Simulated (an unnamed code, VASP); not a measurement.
# Hf (zigzag Hf chain) in two plane-wave programs, part 2 of 2

Aim: how closely do two programs agree when they are given the same cell, functional and k mesh? Of the first pair: The structure shown is the start of the unnamed-code relaxation below; VASP solves that cell, so the two are compared at the walk's first step.

VASP 6.6.1 and the unnamed code.

So far. Step 4 (Comparison): The forces differ by 0.7 meV/Å r.m.s., which is 0.1 % of the r.m.s. force of 0.715 eV/Å (both taken over all components).

In doubt: warnings of the run leave room for a lower electronic state (step 8), so energies may not be the lowest and differences between runs may mislead.

**7. Comparison**

What differs besides the data sets and the points named for the pairs above, as far as they apply: the two LDA forms differ slightly; the data sets hold 52 valence electrons in the unnamed code (on its default PAW (the set named soft_2) files) and 20 in VASP; VASP's log shows a relativistic correction to its local exchange, the unnamed code's none. Total energies have different zeros and are not compared.

Forces (eV/Å; atoms numbered as in POSCAR):

```tsv
atom	unnamed code x, y, z	VASP x, y, z
Hf1	1.099, 0.000, 0.000	1.427, 0.000, 0.000
Hf2	-1.099, 0.000, 0.000	-1.427, 0.000, 0.000
```

The forces differ by 189 meV/Å r.m.s., which is 23.0 % of the r.m.s. force of 0.824 eV/Å (both taken over all components). At the cell compared the moments add up to 4.52 μB in the unnamed code and 0.00 μB in VASP, so unlike magnetic states are compared.

**8. The unnamed code: relaxation, RPBE**

This run makes the geometry at which the two programs are then compared. The cell compared in this pair holds 195.96 Å³, against 396.33 Å³ for the pair before.

The structure compared here is the end of the unnamed-code relaxation.

Contents of input.yaml:

```yaml
crystal:
  lattice:
    - [9.0, 0.0, 0.0]
    - [0.0, 7.5, 0.0]
    - [0.0, 0.0, 5.8716014925]
  atoms:
    - { symbol: Hf, position: [0.41327817, 0.5, 0.0], spin: 1.0 }
    - { symbol: Hf, position: [0.58672183, 0.5, 0.5], spin: 1.0 }
magnetization:
  spin_polarized: true
kpoints:
  mp_grid: { grid: [1, 1, 14] }
scf:
  occupations: { method: fermi_dirac, width: 0.05 }
hamiltonian:
  xc: rpbe
relax:
  cell: { fix: [a, b, alpha, beta, gamma] }
  max_steps: 60
```

On the command line:

```console
dft run input.yaml --threads 4 --pin off --max-ram 8192MiB --backend cpu --events-out ev --progress --plain --runs-dir out
```

Numbers of over 12 decimals in the logs are rounded to 6 here.

Log:

```text
[...]
Crystal: 2 atoms, lattice volume = 396.333 Å³
Basis set: ecut = 420 eV, 7713 PW (Γ), exchange–correlation on 128×108×80 points (8 copies of the dense FFT grid, shifted against one another)
Bands: 33, of which v1, the nominal top of the filled ones, is band 26 counted from 1 (25 counted from 0)
Symmetry: 8 space group operations
[...]
0.000000      -0.000000      -0.015710
  P = ⅓ Tr σ = 0.3066 GPa (3.066 kbar)
--- Relaxed structure (16 steps of the walk, 15 accepted, 1 SCFs on fresh bases) ---
[...]
cell:  # Å, volume = 195.9631 Å³
    - [9.0, 0.0, 0.0]
    - [0.0, 7.5, 0.0]
    - [0.0, 0.0, 2.903157]
  atoms:
    - { symbol: Hf, position: [0.372556, 0.500000, 0.0] }
    - { symbol: Hf, position: [0.627444, 0.500000, 0.5] }
[key lines of the parts left out:]
SCF converged after 8 iterations
Magnetization: -0.0000 μB (26.0000 up, 26.0000 down)
Free energy (F): -31462.316524 eV
Fermi energy:    2.112862 eV
```

Run time: 89 s. Hardware: 4 threads of Arm Neoverse V2, shared host.

**9. VASP: single point, RPBE, cell relaxed in part**

The same cell, functional, mesh and smearing now go to VASP, with its own data sets.

Contents of INCAR:

```
SYSTEM = Hf
PREC = Accurate
ENCUT = 500
EDIFF = 1E-06
NELM = 200
ISMEAR = -1
SIGMA = 0.05
LREAL = .FALSE.
ALGO = Normal
GGA = RP
NBANDS = 17
ISPIN = 2
MAGMOM = -0 -0
LASPH = .TRUE.
LMAXMIX = 4
LORBIT = 11
LWAVE = .FALSE.
LCHARG = .FALSE.
ISIF = 2
GGA_COMPAT = .FALSE.
KPAR = 2
```

Contents of POSCAR:

```
Hf
1.0
    9.0000000000      0.0000000000      0.0000000000
    0.0000000000      7.5000000000      0.0000000000
    0.0000000000      0.0000000000      2.9031569452
Hf
2
Direct
    0.3725564645      0.5000000000      0.0000000000
    0.6274435355      0.5000000000      0.5000000000
```

Contents of KPOINTS:

```
Automatic mesh
0
Gamma
1 1 14
0 0 0
```

The projector-augmented-wave data sets are Hf_pv (PBE family, release 64).

On the command line:

```console
mpirun -np 2 vasp_std
```

Log:

```text
[banner, memory and clock lines left out]
running    2 mpi-ranks, on    1 nodes
[...]
|                                                                             |
|               ----> ADVICE to this user running VASP <----                  |
|                                                                             |
|     You enforced a specific xc type in the INCAR file but a different       |
|     [... a line on the potential file left out ...]
|     I HOPE YOU KNOW WHAT YOU ARE DOING!                                     |
|                                                                             |

 LDA part: xc-table for (Slater+PW92), standard interpolation
 POSCAR, INCAR and KPOINTS ok, starting setup
[...]
entering main loop
       N       E                     dE             d eps       ncg     rms          rms(c)
DAV:   1     0.408836512477E+02    0.40884E+02   -0.10348E+04   704   0.866E+02
DAV:   2    -0.120769590502E+02   -0.52961E+02   -0.50506E+02   749   0.162E+02
DAV:   3    -0.159651026712E+02   -0.38881E+01   -0.38154E+01   741   0.309E+01
DAV:   4    -0.160434487835E+02   -0.78346E-01   -0.77468E-01   772   0.482E+00
[...]
DAV:  16    -0.137681173008E+02    0.15909E-04   -0.17957E-05   685   0.208E-02    0.615E-03
DAV:  17    -0.137681162539E+02    0.10470E-05   -0.35614E-06   577   0.115E-02    0.206E-03
DAV:  18    -0.137681157323E+02    0.52155E-06   -0.23730E-06   574   0.910E-03
   1 F= -.13768116E+02 E0= -.13755475E+02  d E =-.252822E-01  mag=    -0.0000
```

Parts of OUTCAR (step 9):

```text
  Total        1.0315984     -0.1457052     -0.2294242      0.0000000      0.0000000      0.0000000
  in kB        8.4342597     -1.1912731     -1.8757523      0.0000000      0.0000000      0.0000000
  external PRESSURE =       1.7890781 kB  Pullay stress =       0.0000000 kB

 POSITION                                       TOTAL-FORCE (eV/Angst)
 -----------------------------------------------------------------------------------
      3.35301      3.75000      0.00000         0.101284      0.000000      0.000000
      5.64699      3.75000      1.45158        -0.101284      0.000000      0.000000
 -----------------------------------------------------------------------------------
    total drift:                                0.000000      0.000000      0.000000

  FREE ENERGIE OF THE ION-ELECTRON SYSTEM (eV)
  ---------------------------------------------------
  free  energy   TOTEN  =       -13.7681157323 eV

  energy  without entropy=      -13.7428335661  energy(sigma->0) =      -13.75547465

 magnetization (x)
# of ion       s       p       d       tot
------------------------------------------
    1       -0.000  -0.000  -0.000  -0.000
    2       -0.000  -0.000  -0.000  -0.000
--------------------------------------------------
tot         -0.000  -0.000  -0.000  -0.000

[... 1 part as in an earlier step ...]

[... 2 further parts left out ...]
[key lines of the parts left out:]
E-fermi :  -1.3102
```

**10. Comparison**

What differs besides the data sets and the points named for the pairs above, as far as they apply: the data sets hold 52 valence electrons in the unnamed code (on its default PAW (the set named soft_2) files) and 20 in VASP; the cutoff is 420 eV in the unnamed code and 500 eV in VASP; the unnamed code makes its cores anew for this functional, VASP keeps those of its PBE data sets; the unnamed code's pressure holds a Pulay correction, VASP's none. Total energies have different zeros and are not compared.

The two programs side by side:

```tsv
quantity	unnamed code	VASP	difference
pressure (GPa)	0.31	0.18	+0.13
```

Forces (eV/Å; atoms numbered as in POSCAR):

```tsv
atom	unnamed code x, y, z	VASP x, y, z
Hf1	-0.004, 0.000, 0.000	0.101, 0.000, 0.000
Hf2	0.004, 0.000, 0.000	-0.101, 0.000, 0.000
```

The forces differ by 61 meV/Å r.m.s., where the r.m.s. force is 0.003 eV/Å in the unnamed code and 0.058 eV/Å in VASP: the atoms lie near their places of rest in the unnamed code, so a percentage would say little (all taken over all components).

**11. Results**

| Property | Result |
| --- | --- |
| r.m.s. force difference (single point, PBE, start cell) | 0.10 % of the r.m.s. force |
| r.m.s. force difference (single point, LDA, start cell) | 23 % of the r.m.s. force |
| r.m.s. force difference (single point, RPBE, cell relaxed in part) | 61 meV/Å |

What this shows: The r.m.s. force difference is 23 % of the r.m.s. force (single point, LDA, start cell), beyond the 3 % picked in this series as the mark of a large difference. The data sets hold unlike numbers of valence electrons (52 in the unnamed code and 20 in VASP), so part of the differences may come from the potentials. The single point, LDA, start cell pair compares unlike magnetic states, so its differences don't measure the programs. What causes the difference of the single point, LDA, start cell pair stays open here. What causes the difference of the single point, RPBE, cell relaxed in part pair stays open here. 3 further pairs of this series are not shown here. How closely two codes agree says nothing of how well the functional describes the real material.

[Lines on the potential files, build, host, timing and source positions are cut from VASP's logs without a mark.]

[Logs are printed without paths, hosts, clocks, repeated set-up lines and the standing remarks that a program may print on its own settings, such as how far it seeks lower states.]

[Hosts, paths, dates, database ids (printed as entryN), source tags and the programs' standing remarks are cut or masked in the printed files.]

[VASP runs that did not converge can be left out without a line of their own.]
